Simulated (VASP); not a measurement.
All values below come from PBE GGA, VASP's PBE PAW potentials (set 64) (plane waves; VASP 6.6.1).

A VASP calculation is set up with these files.

**KPOINTS**
```
Automatic mesh
0
Gamma
1 1 1
0 0 0
```

POSCAR:
```
C35NSi36
1
    4.6409808259    -8.0384148410     0.0000000000
    4.6409808259     8.0384148410     0.0000000000
    0.0000000000     0.0000000000    10.1276834097
Si C N
36 35 1
Direct
  0.9999143563   0.9995688915   0.0005117542
  0.9994246871   0.9995345800   0.5002065372
  0.2218202842   0.1099208006   0.7512056190
  0.1109695542   0.2215943022   0.2512255812
  0.0002915737   0.3333975940   0.0005924246
  0.9998256221   0.3326501408   0.5002383596
  0.2221697421   0.4446212758   0.7512385777
  0.1111272646   0.5552966008   0.2505152302
  0.0003388782   0.6667217166   0.0003971907
  0.0005329852   0.6666266543   0.4999464914
  0.2223370316   0.7775342046   0.7509534515
  0.1109398110   0.8883405404   0.2505019513
  0.3333411352   0.9996728060   0.0005097198
  0.3328420825   0.9989043928   0.5000285495
  0.5551295857   0.1101988558   0.7512516602
  0.4441657534   0.2212803729   0.2508130247
  0.3336353352   0.3330933683   0.0003371152
  0.3299308538   0.3310612696   0.5001653315
  0.5554306517   0.4439251941   0.7537003025
  0.4439166745   0.5550777190   0.2508043561
  0.3333683255   0.6666211906   0.0004926785
  0.3328429434   0.6665175395   0.5000143457
  0.5551647244   0.7778250003   0.7511895986
  0.4442612685   0.8884587118   0.2507186291
  0.6665117945   0.9997725514   0.0006412901
  0.6668295826   0.9997849269   0.5003147524
  0.8889593994   0.1108969661   0.7508150940
  0.7777970569   0.2219811462   0.2512479123
  0.6666722855   0.3334060860   0.0003537313
  0.6682240120   0.3314078720   0.5001609157
  0.8897541382   0.4446549208   0.7511769730
  0.7781311973   0.5553720592   0.2506040988
  0.6662892982   0.6659563696   0.0002530352
  0.6678200898   0.6690373650   0.5001972266
  0.8894360177   0.7775301007   0.7511266630
  0.7772897668   0.8881017568   0.2512647329
  0.9998048087   0.9995349460   0.8131830748
  0.9997022519   0.9992869046   0.3132241114
  0.2234215614   0.1114618974   0.5622890803
  0.1117611707   0.2221589076   0.0621503133
  0.0001913129   0.3330985960   0.8132609142
  0.0001377677   0.3331352401   0.3132734046
  0.2237700577   0.4445053195   0.5623272247
  0.1112480120   0.5554850278   0.0620707251
  0.0001307296   0.6664014794   0.8133083635
  0.9999537580   0.6662496618   0.3130571338
  0.2221535783   0.7773738895   0.5621205256
  0.1111417954   0.8887312087   0.0620670769
  0.3333276608   0.9996661454   0.8134136809
  0.3330919519   0.9994888578   0.3131798073
  0.5549414848   0.1118253022   0.5623242884
  0.4446844547   0.2222021503   0.0621799567
  0.3341417926   0.3332589247   0.8112376570
  0.3347380188   0.3334830255   0.3147421759
  0.4442951303   0.5549283317   0.0621632242
  0.3334873542   0.6665016562   0.8133892609
  0.3332445341   0.6662803256   0.3131652655
  0.5548216474   0.7757468997   0.5622989831
  0.4444304502   0.8886393391   0.0622864638
  0.6667040295   0.9997938194   0.8132765783
  0.6664688906   0.9996465352   0.3133873666
  0.8886973558   0.1107148495   0.5620266763
  0.7776243226   0.2224604505   0.0621496974
  0.6663053113   0.3335446589   0.8112630904
  0.6658599145   0.3338296173   0.3146962870
  0.8878848745   0.4446848790   0.5622680840
  0.7776919302   0.5553893890   0.0619711337
  0.6659935538   0.6652322863   0.8111687126
  0.6655348403   0.6643498255   0.3147497396
  0.8874156706   0.7755493491   0.5622197818
  0.7771237948   0.8876975339   0.0621115277
  0.5554244641   0.4438369269   0.5626867077
```

INCAR:
```
SYSTEM = C35NSi36
PREC = Normal
ENCUT = 400
EDIFF = 1E-6
NELM = 100
ALGO = Fast
LREAL = Auto
LASPH = .TRUE.
ISMEAR = 0
SIGMA = 0.05
GGA = PE
LWAVE = .TRUE.
LCHARG = .FALSE.
NELMIN = 4
ISYM = 0
NELECT = 287.0
ISPIN = 2
NUPDOWN = 1
MAGMOM = 72*0.0139
LORBIT = 11
LHYPERFINE = .TRUE.
```

POTCAR, in this order: Si C N (PBE.64 set). Program: vasp_gam. Read from the step before: WAVECAR.

The run wrote:

**OUTCAR**
```
 ion  position               nearest neighbor table
   1  1.000  1.000  0.001-  48 1.89  40 1.90  71 1.90  37 1.90   3 3.09   9 3.09  35 3.09  13 3.09
                            25 3.10  27 3.10  33 3.10  17 3.10   5 3.10  12 3.10   4 3.10  36 3.11
   2  0.999  1.000  0.500-  62 1.89  38 1.89  70 1.91  39 1.91  18 3.07  34 3.07  26 3.09   4 3.09
                            36 3.09   6 3.09  10 3.10  14 3.10  12 3.10  27 3.10  35 3.11   3 3.11
   3  0.222  0.110  0.751-  49 1.89  37 1.89  53 1.90  39 1.91  35 3.09  11 3.09  13 3.09   1 3.09
                            15 3.09  27 3.09  17 3.10  19 3.10  18 3.10   7 3.11  14 3.11   2 3.11
   4  0.111  0.222  0.251-  38 1.89  42 1.89  54 1.91  40 1.91  18 3.07   2 3.09   6 3.09  20 3.09
                            12 3.09  16 3.09  28 3.09  36 3.10   8 3.10   1 3.10   5 3.11  17 3.11
   5  0.000  0.333  0.001-  44 1.89  63 1.90  40 1.90  41 1.90   7 3.09  31 3.09  21 3.09   9 3.09
                            17 3.10   8 3.10  29 3.10   1 3.10  25 3.10  27 3.10   4 3.11  28 3.11
   6  1.000  0.333  0.500-  62 1.89  42 1.89  43 1.91  66 1.91  18 3.07  30 3.07  28 3.09   2 3.09
                            26 3.09   4 3.09  22 3.10  10 3.10   8 3.10  27 3.10  31 3.11   7 3.11
   7  0.222  0.445  0.751-  56 1.89  41 1.89  53 1.90  43 1.91  31 3.09  11 3.09  21 3.09   5 3.09
                            23 3.09  17 3.09  27 3.10  19 3.10  18 3.10   3 3.11  22 3.11   6 3.11
   8  0.111  0.555  0.251-  46 1.89  57 1.89  42 1.90  44 1.91  20 3.09  32 3.09  22 3.09  12 3.09
                            24 3.09  10 3.09  28 3.09   5 3.10   4 3.10   6 3.10  21 3.10   9 3.10
   9  0.000  0.667  0.000-  48 1.89  44 1.89  45 1.89  67 1.90  35 3.09  13 3.09   1 3.09  31 3.09
                            21 3.09  11 3.09   5 3.09  29 3.10  12 3.10  33 3.10   8 3.10  32 3.10
  10  0.001  0.667  0.500-  47 1.89  66 1.89  46 1.89  70 1.89  14 3.08  22 3.08  12 3.09   8 3.09
                            32 3.09   2 3.10   6 3.10  30 3.10  34 3.10  11 3.11  35 3.11  31 3.11
  11  0.222  0.778  0.751-  49 1.89  45 1.89  56 1.89  47 1.91   3 3.09  23 3.09  15 3.09  31 3.09
                             7 3.09  35 3.09   9 3.09  21 3.09  13 3.09  14 3.10  22 3.10  10 3.11
  12  0.111  0.888  0.251-  46 1.89  50 1.90  38 1.90  48 1.91  32 3.09  16 3.09  10 3.09   8 3.09
                             4 3.09  14 3.09  24 3.09  36 3.10   9 3.10   2 3.10   1 3.10  13 3.10
  13  0.333  1.000  0.001-  48 1.89  59 1.89  52 1.89  49 1.89  15 3.09   9 3.09   3 3.09  21 3.09
                            25 3.09  17 3.09   1 3.09  11 3.09  29 3.10  16 3.10  12 3.10  24 3.10
  14  0.333  0.999  0.500-  47 1.89  50 1.89  39 1.89  51 1.89  10 3.08  22 3.09  24 3.09  16 3.09
                            12 3.09  26 3.10  18 3.10   2 3.10  30 3.10  11 3.10   3 3.11  15 3.11
  15  0.555  0.110  0.751-  49 1.89  60 1.89  64 1.90  51 1.91  23 3.09  11 3.09  13 3.09  25 3.09
                             3 3.09  27 3.10  29 3.10  19 3.10  30 3.10  31 3.11  26 3.11  14 3.11
  16  0.444  0.221  0.251-  50 1.89  54 1.90  65 1.90  52 1.91  24 3.09  12 3.09  14 3.09  28 3.09
                             4 3.09  13 3.10  20 3.10  32 3.10  18 3.10  30 3.10  17 3.10  29 3.10
  17  0.334  0.333  0.000-  55 1.89  40 1.89  52 1.89  53 1.92  19 3.07  33 3.09  29 3.09  13 3.09
                             7 3.09   5 3.10   3 3.10   1 3.10  21 3.10  20 3.10  16 3.10   4 3.11
  18  0.330  0.331  0.500-  39 1.87  43 1.87  54 1.88  72 1.92   6 3.07   2 3.07   4 3.07  14 3.10
                            22 3.10  16 3.10  20 3.10   3 3.10   7 3.10  34 3.14  30 3.14  19 3.14
  19  0.555  0.444  0.754-  64 1.87  68 1.87  53 1.87  72 1.93  29 3.07  17 3.07  33 3.07  15 3.10
                             7 3.10  35 3.10   3 3.10  31 3.10  23 3.10  34 3.14  30 3.14  18 3.14
  20  0.444  0.555  0.251-  57 1.89  54 1.90  69 1.90  55 1.91   8 3.09  36 3.09  24 3.09   4 3.09
...
```

**OSZICAR**
```
       N       E                     dE             d eps       ncg     rms          rms(c)
DAV:   1    -0.551124644321E+03   -0.55112E+03   -0.12639E-05   880   0.852E-03    0.244E-03
RMM:   2    -0.551124644146E+03    0.17458E-06   -0.24015E-06   483   0.362E-03    0.130E-03
RMM:   3    -0.551124644131E+03    0.15061E-07   -0.83715E-07   524   0.173E-03    0.622E-04
RMM:   4    -0.551124644149E+03   -0.17979E-07   -0.20934E-07   483   0.855E-04
   1 F= -.55112464E+03 E0= -.55110865E+03  d E =-.319943E-01  mag=     1.0000
```

OUTCAR:
```
------------------------ aborting loop because EDIFF is reached ----------------------------------------
  FORCE on cell =-STRESS in cart. coord.  units (eV):
  Direction    XX          YY          ZZ          XY          YZ          ZX
  --------------------------------------------------------------------------------------
  Total      -23.5478719    -23.5311541    -39.6180797      0.1490296      0.0016216     -0.0036358
  in kB      -49.9277442    -49.8922982    -84.0008541      0.3159823      0.0034382     -0.0077089
  external PRESSURE =     -61.2736321 kB  Pullay stress =       0.0000000 kB
  volume of cell :      755.65
      direct lattice vectors                 reciprocal lattice vectors
     4.640980826 -8.038414841  0.000000000     0.107735847 -0.062201318  0.000000000
     4.640980826  8.038414841  0.000000000     0.107735847  0.062201318  0.000000000
     0.000000000  0.000000000 10.127683410     0.000000000  0.000000000  0.098739263
 POSITION                                       TOTAL-FORCE (eV/Angst)
 -----------------------------------------------------------------------------------
      9.27956     -0.00278      0.00518         0.003484     -0.006088      0.007320
      9.27713      0.00088      5.06593         0.008857      0.001119     -0.000292
      1.53960     -0.89949      7.60797         0.007515     -0.002349      0.004517
      1.54342      0.88925      2.54433         0.008435      0.005089     -0.003302
      1.54865      2.67764      0.00600        -0.000873      0.005663     -0.003355
      6.18399     -5.36303      5.06626        -0.007504     -0.000170      0.000214
      3.09456      1.78816      7.60831         0.001598      0.008176     -0.001800
      3.09286      3.57042      2.53714         0.000426     -0.002158      0.004301
      3.09582      5.35666      0.00402        -0.007572     -0.007177     -0.002143
      3.09628      5.35434      5.06330         0.000260     -0.004530      0.001791
      4.64038      4.46291      7.60542        -0.006664     -0.000305      0.007113
      4.63764      6.24907      2.53700         0.006064     -0.001641      0.008661
      6.18649      5.35625      0.00516        -0.006520     -0.003803      0.001312
      6.18061      5.35409      5.06413         0.001466     -0.004460     -0.000045
      3.08778     -3.57654      7.60844        -0.000491      0.001374     -0.000776
      3.08832     -1.79165      2.54015        -0.002472      0.004632     -0.014731
      3.09428     -0.00436      0.00341         0.003378      0.004959      0.001140
      3.06765      0.00909      5.06552         0.013360      0.003904      0.002623
      4.63799     -0.89633      7.63324         0.005031     -0.000568      0.014510
      4.63631      0.89356      2.54007         0.007395      0.007513     -0.013510
      4.64093      2.67882      0.00499        -0.004902      0.003781     -0.000171
      4.63801      2.68221      5.06399         0.001865     -0.001567      0.002374
      6.18638      1.78984      7.60781        -0.009314     -0.008487     -0.001735
      6.18513      3.57064      2.53920        -0.006045      0.001522     -0.007845
      7.73319      2.67889      0.00649        -0.007741      0.000802     -0.006002
      7.73473      2.67643      5.06703         0.000317     -0.006519     -0.001929
      4.64031     -6.25439      7.60402        -0.006649      0.001536      0.005388
      4.63995     -4.46788      2.54456        -0.007900      0.004480     -0.000565
      4.64134     -2.67893      0.00358        -0.006039      0.000151     -0.006196
      4.63927     -2.70747      5.06547         0.000714      0.000362     -0.001372
      6.19297     -3.57789      7.60768        -0.005559      0.009807      0.004887
      6.18876     -1.79063      2.53804        -0.000292      0.000403      0.005188
      6.18293     -0.00268      0.00256         0.002972     -0.003553     -0.001174
      6.20433      0.00978      5.06584         0.007314      0.002817     -0.006677
      7.73636     -0.89955      7.60717        -0.002392     -0.000188      0.004470
      7.72905      0.89075      2.54473         0.011688     -0.001935     -0.006316
      9.27890     -0.00217      8.23566        -0.000703     -0.001347      0.001484
      9.27727     -0.00334      3.17223         0.006180      0.004753      0.005288
      1.55419     -0.89998      5.69469         0.009102      0.004447      0.006515
      1.54972      0.88742      0.62944        -0.001799      0.004837     -0.008367
      1.54679      2.67605      8.23645        -0.010559      0.005959     -0.002560
      1.54671      2.67677      3.17273        -0.007880      0.000238     -0.000903
      3.10145      1.77436      5.69507         0.001758     -0.000966     -0.000976
      3.09430      3.57096      0.62863        -0.012054     -0.002681      0.010103
      3.09336      5.35576      8.23693        -0.001519      0.009189      0.000556
      7.73282     -2.68245      3.17054         0.004121      0.006841      0.003713
      4.63879      4.46309      5.69298        -0.004503      0.006121     -0.003626
      4.64039      6.25059      0.62860        -0.005214     -0.007054      0.008371
      6.18640      5.35631      8.23800        -0.002002      0.000331     -0.004342
      6.18448      5.35677      3.17179         0.009272     -0.005521     -0.000812
      3.09445     -3.56195      5.69504        -0.004183      0.004743      0.001950
      3.09501     -1.78841      0.62974        -0.006510     -0.004786     -0.003375
      3.09739     -0.00710      8.21596         0.003131      0.000315      0.002678
      3.10120     -0.01009      3.18761         0.011003     -0.001741     -0.004268
      4.63738      0.88932      0.62957         0.014004      0.001402     -0.004837
      4.64093      2.67691      8.23775        -0.018223      0.002674     -0.000553
      4.63878      2.67708      3.17164        -0.000244     -0.001264      0.002239
      6.17514      1.77589      5.69479         0.006752     -0.007575     -0.000883
      6.18675      3.57074      0.63082         0.003010      0.000813     -0.005377
      7.73418      2.67751      8.23661         0.001358     -0.004058     -0.000122
      7.73241      2.67822      3.17389        -0.001421     -0.007072     -0.010104
      4.63825     -6.25375      5.69203         0.008925     -0.007661      0.005862
      4.64137     -4.46264      0.62943        -0.010502      0.006181     -0.001343
      4.64028     -2.67487      8.21622        -0.003124     -0.009007      0.000032
      4.63954     -2.66900      3.18714        -0.005367      0.001755     -0.005785
      6.18443     -3.56263      5.69447        -0.009197     -0.005430      0.002440
      6.18680     -1.78696      0.62762        -0.013912     -0.008829      0.013559
      6.17819     -0.00612      8.21526         0.014672      0.001883      0.004281
      6.17197     -0.00953      3.18769         0.001614      0.001984     -0.009149
      7.71779     -0.89923      5.69398         0.016820     -0.009086      0.005900
      7.72640      0.88884      0.62905         0.014172     -0.003473     -0.000066
      4.63755     -0.89699      5.69871        -0.010187      0.010496     -0.003398
 -----------------------------------------------------------------------------------
    total drift:                                0.018389      0.046025      0.280700
  FREE ENERGIE OF THE ION-ELECTRON SYSTEM (eV)
  ---------------------------------------------------
  free  energy   TOTEN  =      -551.1246441489 eV

  energy  without entropy=     -551.0926498295  energy(sigma->0) =     -551.10864699

 total charge

# of ion       s       p       d       tot
------------------------------------------
    1        0.692   0.959   0.000   1.651
    2        0.690   0.954   0.000   1.644
    3        0.695   0.959   0.000   1.653
    4        0.694   0.953   0.000   1.646
    5        0.692   0.960   0.000   1.651
    6        0.690   0.954   0.000   1.644
    7        0.695   0.959   0.000   1.653
    8        0.695   0.959   0.000   1.653
    9        0.692   0.961   0.000   1.653
   10        0.692   0.963   0.000   1.654
   11        0.694   0.957   0.000   1.652
   12        0.695   0.959   0.000   1.653
...
```
(Selected blocks of OUTCAR.)

OUTCAR:
```
 val. band max:        8.0693313349   @ k =   0.0000   0.0000   0.0000

 cond. band min:      10.6425030896   @ k =   0.0000   0.0000   0.0000


 Fermi energy:         8.3123663168

 spin component 1

 k-point     1 :       0.0000    0.0000    0.0000
  band No.  band energies     occupation
      1      -8.4633      1.00000
      2      -7.0854      1.00000
      3      -6.1395      1.00000
      4      -5.9712      1.00000
      5      -5.5153      1.00000
      6      -5.5143      1.00000
      7      -5.4421      1.00000
      8      -5.4417      1.00000
      9      -5.4224      1.00000
     10      -5.0993      1.00000
     11      -4.4815      1.00000
     12      -4.4208      1.00000
     13      -4.4195      1.00000
     14      -4.4166      1.00000
     15      -4.4158      1.00000
     16      -4.3688      1.00000
     17      -4.3683      1.00000
     18      -4.3515      1.00000
     19      -4.3438      1.00000
     20      -4.3433      1.00000
     21      -4.3202      1.00000
     22      -3.8642      1.00000
     23      -3.3970      1.00000
     24      -2.9052      1.00000
     25      -2.9047      1.00000
     26      -2.7546      1.00000
     27      -2.6497      1.00000
     28      -2.6492      1.00000
     29      -2.6097      1.00000
     30      -2.6092      1.00000
     31      -2.5868      1.00000
     32      -2.4977      1.00000
     33      -2.4965      1.00000
     34      -2.4528      1.00000
     35      -2.4521      1.00000
     36      -2.4261      1.00000
     37      -0.5003      1.00000
     38       0.2942      1.00000
     39       0.2951      1.00000
     40       0.4692      1.00000
     41       0.6805      1.00000
     42       0.6813      1.00000
     43       0.6876      1.00000
     44       0.7641      1.00000
     45       0.7645      1.00000
     46       0.7924      1.00000
     47       0.8168      1.00000
     48       0.8175      1.00000
     49       0.8308      1.00000
...
```

At this cut-off the stress carries a Pulay error, which pulls relaxed volumes low. The cell is charged, with a uniform compensating background, which adds spurious terms to the total energy and the stress, so the printed pressure isn't that of the material.  The supercell is sampled at Γ alone, which is coarse: total energies, pressure and levels can be off, energies of defects by several tenths of an eV.

The cell is a supercell with a defect, built from SiC (4h): N_C, charge +2. Nitrogen on carbon is a shallow donor with one electron to give, so the second electron is taken from the host's valence band: the unpaired spin is a hole spread over the crystal, not a level localised at the nitrogen.
